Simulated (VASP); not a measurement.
# A VASP study of CdPbSO (AM05): structure first, properties next, part 2 of 6

What structure does CdPbSO take at this level, and what are its properties? The cell is invented: it takes the structure of a Materials Project entry for PbS (space group 187 there), with some of its atoms replaced by other elements, volume scaled by an estimate. It may not be a known or stable phase.

VASP 6.6.1; AM05; plane waves and PAW (Pb_d, Cd, S, O); invented cell.

So far, gap on the k-mesh (eV): step 2 (rough relaxation of the start cell) 0.550.

## Step 3: Full relaxation (AM05)

Properties are meant for the cell that this level of theory prefers, so cell and atoms are relaxed first (ISIF = 3) until forces and stress are small; EDIFFG sets the threshold.

INCAR reads:

```
SYSTEM = CdPbSO
PREC = Accurate
ENCUT = 520
EDIFF = 1E-06
NELM = 100
ISMEAR = 0
SIGMA = 0.05
LREAL = .FALSE.
ALGO = Normal
GGA = AM
NBANDS = 25
LORBIT = 11
LWAVE = .FALSE.
LCHARG = .FALSE.
KPAR = 2
IBRION = 2
NSW = 60
ISIF = 3
EDIFFG = -0.01
```

POSCAR reads:

```
CdPbSO
1.0
    3.6051760097     -0.0000000210      0.0000000000
   -1.8025875411      3.1221744606      0.0000000000
    0.0000000000      0.0000000000      6.7198695445
Pb Cd S O
1 1 1 1
Direct
    0.0000000000      0.0000000000      0.0326340033
    0.0000000000      0.0000000000      0.4848883256
    0.6666666700      0.3333333300      0.7236322709
    0.6666666700      0.3333333300      0.2588454002
```

KPOINTS reads:

```
Automatic mesh
0
Gamma
9 9 4
0 0 0
```

Potentials, in the order of the species: Pb_d, Cd, S and O (PBE family, release 64).

The run is started by

```sh
$ mpirun -np 2 vasp_std
```

The log of the run:

```text
[banner, memory and clock lines left out]
running    2 mpi-ranks, on    1 nodes
 distrk:  each k-point on    1 cores,    2 groups
 distr:  one band on    1 cores,    1 groups

 POSCAR found type information on POSCAR PbCdS O
 POSCAR found :  4 types and       4 ions
 [... a notice as in an earlier step ...]

 LDA part: xc-table for (Slater+PW92), standard interpolation
 POSCAR, INCAR and KPOINTS ok, starting setup
 FFT: planning ... GRIDC
 FFT: planning ... GRID_SOFT
 FFT: planning ... GRID
 WAVECAR not read
 entering main loop
       N       E                     dE             d eps       ncg     rms          rms(c)
DAV:   1     0.369186367207E+03    0.36919E+03   -0.18716E+04  2150   0.168E+03
DAV:   2     0.152485770500E+02   -0.35394E+03   -0.34272E+03  2323   0.434E+02
DAV:   3    -0.174659127841E+02   -0.32714E+02   -0.31878E+02  2735   0.135E+02
DAV:   4    -0.184458210037E+02   -0.97991E+00   -0.97750E+00  2468   0.246E+01
DAV:   5    -0.184747782562E+02   -0.28957E-01   -0.28948E-01  2802   0.448E+00    0.108E+01
DAV:   6    -0.163691216425E+02    0.21057E+01   -0.12523E+01  3147   0.369E+01    0.948E+00
DAV:   7    -0.159354881516E+02    0.43363E+00   -0.44104E+00  2892   0.127E+01    0.505E+00
DAV:   8    -0.159033693117E+02    0.32119E-01   -0.49597E-01  2236   0.479E+00    0.168E+00
DAV:   9    -0.159041398132E+02   -0.77050E-03   -0.32694E-02  2965   0.152E+00    0.282E-01
DAV:  10    -0.159034250838E+02    0.71473E-03   -0.64667E-03  2960   0.615E-01    0.115E-01
DAV:  11    -0.159035385913E+02   -0.11351E-03   -0.52485E-04  2393   0.155E-01    0.441E-02
DAV:  12    -0.159035783851E+02   -0.39794E-04   -0.15902E-04  2652   0.912E-02    0.199E-02
DAV:  13    -0.159035804686E+02   -0.20835E-05   -0.12584E-05  2595   0.282E-02    0.917E-03
DAV:  14    -0.159035805700E+02   -0.10136E-06   -0.45925E-06  2397   0.159E-02
   1 F= -.15903581E+02 E0= -.15903581E+02  d E =-.159036E+02
 curvature:   0.00 expect dE= 0.000E+00 dE for cont linesearch  0.000E+00
 trial: gam= 0.00000 g(F)=  0.154E-03 g(S)=  0.200E-03 ort = 0.000E+00 (trialstep = 0.100E+01)
 search vector abs. value=  0.354E-03
 bond charge predicted
       N       E                     dE             d eps       ncg     rms          rms(c)
DAV:   1    -0.159044782459E+02   -0.89778E-03   -0.63048E-02  2190   0.194E+00    0.172E-01
DAV:   2    -0.159040861194E+02    0.39213E-03   -0.23155E-03  2694   0.463E-01    0.770E-02
DAV:   3    -0.159039549749E+02    0.13114E-03   -0.37838E-04  3293   0.225E-01    0.469E-02
DAV:   4    -0.159039102677E+02    0.44707E-04   -0.11248E-04  2936   0.933E-02    0.198E-02
DAV:   5    -0.159039032822E+02    0.69855E-05   -0.21418E-05  2804   0.484E-02    0.730E-03
DAV:   6    -0.159039031431E+02    0.13903E-06   -0.39844E-06  2230   0.154E-02
   2 F= -.15903903E+02 E0= -.15903903E+02  d E =-.322573E-03
[... from here on, the cycles between the ionic steps are left out ...]
   3 F= -.15903947E+02 E0= -.15903947E+02  d E =-.366693E-03
   4 F= -.15903988E+02 E0= -.15903988E+02  d E =-.407043E-03
   5 F= -.15904097E+02 E0= -.15904097E+02  d E =-.109050E-03
   6 F= -.15904258E+02 E0= -.15904258E+02  d E =-.270471E-03
   7 F= -.15904317E+02 E0= -.15904317E+02  d E =-.588427E-04
   8 F= -.15904478E+02 E0= -.15904478E+02  d E =-.220089E-03
   9 F= -.15904726E+02 E0= -.15904726E+02  d E =-.467711E-03
  10 F= -.15904893E+02 E0= -.15904893E+02  d E =-.634501E-03
  11 F= -.15904943E+02 E0= -.15904943E+02  d E =-.503421E-04
  12 F= -.15905082E+02 E0= -.15905082E+02  d E =-.189136E-03
  13 F= -.15905308E+02 E0= -.15905308E+02  d E =-.415615E-03
  14 F= -.15905544E+02 E0= -.15905544E+02  d E =-.651007E-03
  15 F= -.15905920E+02 E0= -.15905920E+02  d E =-.376068E-03
  16 F= -.15906056E+02 E0= -.15906056E+02  d E =-.512889E-03
  17 F= -.15906076E+02 E0= -.15906076E+02  d E =-.532800E-03
  18 F= -.15906077E+02 E0= -.15906077E+02  d E =-.533744E-03
  19 F= -.15906036E+02 E0= -.15906036E+02  d E =-.492744E-03
  20 F= -.15906075E+02 E0= -.15906075E+02  d E =-.531318E-03
  21 F= -.15906077E+02 E0= -.15906077E+02  d E =-.533512E-03
  22 F= -.15906122E+02 E0= -.15906122E+02  d E =-.447400E-04
 ZBRENT: can't locate minimum, use default step
 trial-energy change:   -0.000045  1 .order   -0.000046   -0.000051   -0.000040
 step:   1.9357(harm=  2.2180)  dis= 0.00222  next Energy=   -15.906195 (dE=-0.118E-03)
 bond charge predicted
       N       E                     dE             d eps       ncg     rms          rms(c)
DAV:   1    -0.159061666919E+02   -0.44825E-04   -0.67306E-02  2164   0.174E+00    0.733E-02
DAV:   2    -0.159062280261E+02   -0.61334E-04   -0.15955E-03  2644   0.333E-01    0.382E-02
DAV:   3    -0.159061978679E+02    0.30158E-04   -0.72297E-05  3051   0.802E-02    0.210E-02
DAV:   4    -0.159061870302E+02    0.10838E-04   -0.24890E-05  3151   0.538E-02    0.780E-03
DAV:   5    -0.159061863368E+02    0.69341E-06   -0.59959E-06  2319   0.204E-02
  23 F= -.15906186E+02 E0= -.15906186E+02  d E =-.109233E-03
 curvature:  -1.27 expect dE=-0.993E-05 dE for cont linesearch -0.111E-05
 trial: gam= 0.00246 g(F)=  0.487E-05 g(S)=  0.292E-05 ort = 0.104E-04 (trialstep = 0.774E+00)
 search vector abs. value=  0.785E-05
 reached required accuracy - stopping structural energy minimisation
```

It took 12 min on 2 MPI ranks of AMD EPYC 7R43, shared host; peak memory 0.48 GiB.

OUTCAR, selected parts (step 3):

```text
  LATTYP: Found a hexagonal cell.
 ALAT       =     3.6051760097
 C/A-ratio  =     1.8639504774

The static configuration has the point symmetry C_3v.

 Found     43 irreducible k-points:

   k-points           NKPTS =     43   k-points in BZ     NKDIM =     43   number of bands    NBANDS=     25

   dimension x,y,z NGX =    28 NGY =   28 NGZ =   50
   dimension x,y,z NGXF=    56 NGYF=   56 NGZF=  100

   ENCUT  =  520.0 eV  38.22 Ry    6.18 a.u.   6.70  6.70 12.49*2*pi/ulx,y,z

   NELECT =      38.0000    total number of electrons

 E-fermi :   4.7593

 k-point     1 :       0.0000    0.0000    0.0000
  band No.  band energies     occupation
    ...
     15       2.6738      2.00000
     16       2.6738      2.00000
     17       2.6822      2.00000
     18       4.4932      2.00000
     19       4.4932      2.00000
     20       7.2571      0.00000
     21       7.9380      0.00000
     22      10.7204      0.00000
     23      10.7204      0.00000
     24      11.7221      0.00000
    ...

 k-point     2 :       0.1111    0.0000    0.0000
  band No.  band energies     occupation
    ...
     15       2.5999      2.00000
     16       2.7546      2.00000
     17       2.8655      2.00000
     18       3.8358      2.00000
     19       4.3777      2.00000
     20       7.2709      0.00000
     21       8.2617      0.00000
     22       9.8516      0.00000
     23      10.7092      0.00000
     24      11.8988      0.00000
    ...

  Total       -0.0103289     -0.0103289      0.0053893     -0.0000000     -0.0000000     -0.0000000
  in kB       -0.2154359     -0.2154360      0.1124078     -0.0000000     -0.0000000     -0.0000000
  external PRESSURE =      -0.1061547 kB  Pullay stress =       0.0000000 kB

  energy-cutoff  :      520.00
  volume of cell :       76.81
      direct lattice vectors                 reciprocal lattice vectors
     3.629462852 -0.000000018 -0.000000000     0.275522865  0.159073136  0.000000000
    -1.814730956  3.143207490  0.000000000     0.000000002  0.318146354 -0.000000000
    -0.000000000  0.000000000  6.733321984     0.000000000  0.000000000  0.148515102

 POSITION                                       TOTAL-FORCE (eV/Angst)
 -----------------------------------------------------------------------------------
     -0.00000      0.00000      0.26099        -0.000000      0.000000      0.003335
     -0.00000      0.00000      3.32158        -0.000000      0.000000      0.003280
      1.81473      1.04774      4.83715        -0.000000      0.000000      0.002042
      1.81473      1.04774      1.68026         0.000000     -0.000000     -0.008657
 -----------------------------------------------------------------------------------
    total drift:                               -0.000035      0.000023      0.001616

  FREE ENERGIE OF THE ION-ELECTRON SYSTEM (eV)
  ---------------------------------------------------
  free  energy   TOTEN  =       -15.9061863368 eV

  energy  without entropy=      -15.9061863368  energy(sigma->0) =      -15.90618634

 total charge
# of ion       s       p       d       tot
------------------------------------------
    1        1.467   0.525   9.854  11.847
    2        0.389   0.262   9.583  10.235
    3        1.339   2.357   0.000   3.696
    4        1.586   3.257   0.000   4.843
--------------------------------------------------
tot          4.782   6.402  19.438  30.621

[... 2 parts as in an earlier step ...]

[... 7 further parts left out ...]
```

The steps of the relaxation (22 of 23):

```tsv
step	energy less that of the first step (eV)	largest force (eV/Å)	pressure (GPa)	volume (Å³)
1	0.0000	0.0444	0.04	75.64
2	-0.0003	0.0295	0.05	75.69
3	-0.0004	0.0257	0.03	75.71
4	-0.0004	0.0215	0.03	75.74
5	-0.0005	0.0266	-0.01	75.81
6	-0.0007	0.0423	-0.13	75.99
7	-0.0007	0.0423	-0.14	75.99
8	-0.0009	0.0429	-0.08	75.98
9	-0.0011	0.0419	0.03	75.95
10	-0.0013	0.0479	0.27	75.90
11	-0.0014	0.0489	0.28	75.93
13	-0.0017	0.0502	0.30	76.11
14	-0.0020	0.0541	0.34	76.37
15	-0.0023	0.0378	0.19	76.58
16	-0.0025	0.0229	-0.13	76.94
17	-0.0025	0.0232	-0.08	76.86
18	-0.0025	0.0228	-0.09	76.84
19	-0.0025	0.0282	0.03	76.71
20	-0.0025	0.0219	-0.02	76.81
21	-0.0025	0.0220	-0.03	76.82
22	-0.0025	0.0190	-0.04	76.82
23	-0.0026	0.0087	-0.01	76.81
```

```tsv
conventional cell, symmetrised	before	after	change
a (Å)	3.605	3.629	+0.7 %
b (Å)	3.605	3.629	+0.7 %
c (Å)	6.720	6.733	+0.2 %
volume (Å³/atom)	18.91	19.20	+1.6 %
```

The atoms that moved most (Å, as changes of fractional coordinates times the final cell):

```tsv
atom	dx	dy	dz	length
O4	0.000	0.000	-0.063	0.063
Cd2	0.000	0.000	0.057	0.057
Pb1	0.000	0.000	0.041	0.041
S3	0.000	0.000	-0.035	0.035
```

Final coordinates:

```xyz
4
Lattice="3.6295 0.0000 0.0000 -1.8147 3.1432 0.0000 0.0000 0.0000 6.7333" Properties=species:S:1:pos:R:3 pbc="T T T"
Pb    0.0000    0.0000    0.2610
Cd    0.0000    0.0000    3.3216
S     1.8147    1.0477    4.8371
O     1.8147    1.0477    1.6803
```

This step gave:

| Quantity | Value |
| --- | --- |
| irreducible k-points | 43 |
| free energy (TOTEN) | -15.91 eV |
| Fermi energy | 4.759 eV |
| pressure | -0.01062 GPa |
| valence top at k | 0.1111, 0.1111, 0.5 |
| conduction bottom at k | 0.4444, 0, 0 |
| least direct gap at k | 0, 0, 0.5 |
| SCF cycles over all ionic steps | 135 |
| gap on the k-mesh | 0.4622 eV |
| least direct gap on the k-mesh | 0.6692 eV |

It ends with a largest force of 0.009 eV/Å and a pressure of -0.01 GPa.

## Step 4: Second relaxation

The basis stayed that of the start cell while the cell moved. A rerun from the cell reached resets it; the error of the finite cutoff stays. The mesh changes with the cell too.

INCAR is that of step 3.

POSCAR reads:

```
CdPbSO
1.0
    3.6294628518     -0.0000000177      0.0000000000
   -1.8147309560      3.1432074901      0.0000000000
    0.0000000000      0.0000000000      6.7333219840
Pb Cd S O
1 1 1 1
Direct
    0.0000000000      0.0000000000      0.0387605951
    0.0000000000      0.0000000000      0.4933051496
    0.6666666700      0.3333333300      0.7183897704
    0.6666666700      0.3333333300      0.2495444849
```

KPOINTS reads:

```
Automatic mesh
0
Gamma
8 8 4
0 0 0
```

The run is started by

```sh
$ mpirun -np 2 vasp_std
```

The log of the run:

```text
[... set-up lines as in an earlier step ...]
 entering main loop
       N       E                     dE             d eps       ncg     rms          rms(c)
DAV:   1     0.362409087897E+03    0.36241E+03   -0.18629E+04  1750   0.167E+03
DAV:   2     0.151971463240E+02   -0.34721E+03   -0.33584E+03  1861   0.425E+02
DAV:   3    -0.174983420486E+02   -0.32695E+02   -0.32082E+02  2222   0.133E+02
DAV:   4    -0.184890351160E+02   -0.99069E+00   -0.98799E+00  2020   0.246E+01
DAV:   5    -0.185193181310E+02   -0.30283E-01   -0.30273E-01  2344   0.447E+00    0.110E+01
DAV:   6    -0.163928333792E+02    0.21265E+01   -0.12807E+01  2545   0.365E+01    0.949E+00
DAV:   7    -0.159356205404E+02    0.45721E+00   -0.45146E+00  2330   0.131E+01    0.510E+00
DAV:   8    -0.159061220461E+02    0.29498E-01   -0.52906E-01  1807   0.484E+00    0.168E+00
DAV:   9    -0.159067499385E+02   -0.62789E-03   -0.33822E-02  2454   0.153E+00    0.288E-01
DAV:  10    -0.159061230798E+02    0.62686E-03   -0.69967E-03  2385   0.633E-01    0.114E-01
DAV:  11    -0.159062529481E+02   -0.12987E-03   -0.48767E-04  2076   0.154E-01    0.468E-02
DAV:  12    -0.159063037332E+02   -0.50785E-04   -0.16962E-04  2126   0.913E-02    0.214E-02
DAV:  13    -0.159063070131E+02   -0.32800E-05   -0.13161E-05  2245   0.283E-02    0.868E-03
DAV:  14    -0.159063075312E+02   -0.51809E-06   -0.42777E-06  1934   0.160E-02
   1 F= -.15906308E+02 E0= -.15906308E+02  d E =-.159063E+02
 curvature:   0.00 expect dE= 0.000E+00 dE for cont linesearch  0.000E+00
 trial: gam= 0.00000 g(F)=  0.519E-05 g(S)=  0.165E-05 ort = 0.000E+00 (trialstep = 0.100E+01)
 search vector abs. value=  0.684E-05
 reached required accuracy - stopping structural energy minimisation
```

Elapsed: 71 s, on 2 MPI ranks; peak memory 0.38 GiB; 2.3 min of CPU time.

OUTCAR, selected parts (step 4):

```text
  LATTYP: Found a hexagonal cell.
 ALAT       =     3.6294628518
 C/A-ratio  =     1.8551841578

The static configuration has the point symmetry C_3v.

 Found     35 irreducible k-points:

   k-points           NKPTS =     35   k-points in BZ     NKDIM =     35   number of bands    NBANDS=     25

   ENCUT  =  520.0 eV  38.22 Ry    6.18 a.u.   6.75  6.75 12.52*2*pi/ulx,y,z

   NELECT =      38.0000    total number of electrons

 E-fermi :   4.7559

 k-point     1 :       0.0000    0.0000    0.0000
  band No.  band energies     occupation
    ...
     15       2.6736      2.00000
     16       2.6736      2.00000
     17       2.6822      2.00000
     18       4.4943      2.00000
     19       4.4943      2.00000
     20       7.2571      0.00000
     21       7.9384      0.00000
     22      10.7203      0.00000
     23      10.7203      0.00000
     24      11.7223      0.00000
    ...

 k-point     2 :       0.1250    0.0000    0.0000
  band No.  band energies     occupation
    ...
     15       2.5806      2.00000
     16       2.7728      2.00000
     17       2.8867      2.00000
     18       3.7177      2.00000
     19       4.3516      2.00000
     20       7.2183      0.00000
     21       8.3403      0.00000
     22       9.7107      0.00000
     23      10.6928      0.00000
     24      11.9020      0.00000
    ...

  Total       -0.0061158     -0.0061158      0.0078919     -0.0000000     -0.0000000      0.0000000
  in kB       -0.1275607     -0.1275607      0.1646060     -0.0000000     -0.0000000      0.0000000
  external PRESSURE =      -0.0301718 kB  Pullay stress =       0.0000000 kB

  energy-cutoff  :      520.00
  volume of cell :       76.81
      direct lattice vectors                 reciprocal lattice vectors
     3.629462852 -0.000000018  0.000000000     0.275522865  0.159073136  0.000000000
    -1.814730956  3.143207490  0.000000000     0.000000002  0.318146354  0.000000000
     0.000000000  0.000000000  6.733321984     0.000000000  0.000000000  0.148515102

 POSITION                                       TOTAL-FORCE (eV/Angst)
 -----------------------------------------------------------------------------------
      0.00000      0.00000      0.26099        -0.000000      0.000000      0.002142
      0.00000      0.00000      3.32158         0.000000      0.000000      0.004475
      1.81473      1.04774      4.83715         0.000000     -0.000000      0.002218
      1.81473      1.04774      1.68026        -0.000000      0.000000     -0.008835
 -----------------------------------------------------------------------------------
    total drift:                               -0.000035      0.000023      0.001249

  FREE ENERGIE OF THE ION-ELECTRON SYSTEM (eV)
  ---------------------------------------------------
  free  energy   TOTEN  =       -15.9063075312 eV

  energy  without entropy=      -15.9063075308  energy(sigma->0) =      -15.90630753

 total charge
# of ion       s       p       d       tot
------------------------------------------
    1        1.467   0.525   9.854  11.847
    2        0.389   0.262   9.583  10.235
    3        1.339   2.358   0.000   3.696
    4        1.586   3.257   0.000   4.843
--------------------------------------------------
tot          4.781   6.402  19.438  30.621

[... 3 parts as in an earlier step ...]

[... 7 further parts left out ...]
```

Little changed from the start: no atom moved by 0.005 Å and no cell edge by 0.1 %.

Numbers from this step:

```yaml
irreducible_k_points: 35
fermi_energy: 4.756 eV
pressure: -0.003017 GPa
valence_top_at_k: 0.125, 0.125, 0.5
conduction_bottom_at_k: 0.5, 0, 0
scf_cycles_over_all_ionic_steps: 14
gap_on_the_k_mesh: 0.3841 eV
least_direct_gap_on_the_k_mesh: 0.6681 eV
```

It ends with a largest force of 0.009 eV/Å and a pressure of 0.00 GPa. The volume moved by under 0.01 %: the run met its threshold at the first step.

[end of part 2 of 6]

[Lines on the potential files, build, host, timing and source positions are cut from VASP's logs without a mark.]

[Logs are printed without paths, hosts, clocks, repeated set-up lines and the standing remarks that a program may print on its own settings, such as how far it seeks lower states.]

[Hosts, paths, dates, database ids (printed as entryN), source tags and the programs' standing remarks are cut or masked in the printed files.]

[A measured line is paired with the nearest computed mode of its activity, which favours agreement.]

[In band tables of VASP the shares of atoms and orbitals are scaled to a sum of 1 inside the atoms' spheres.]
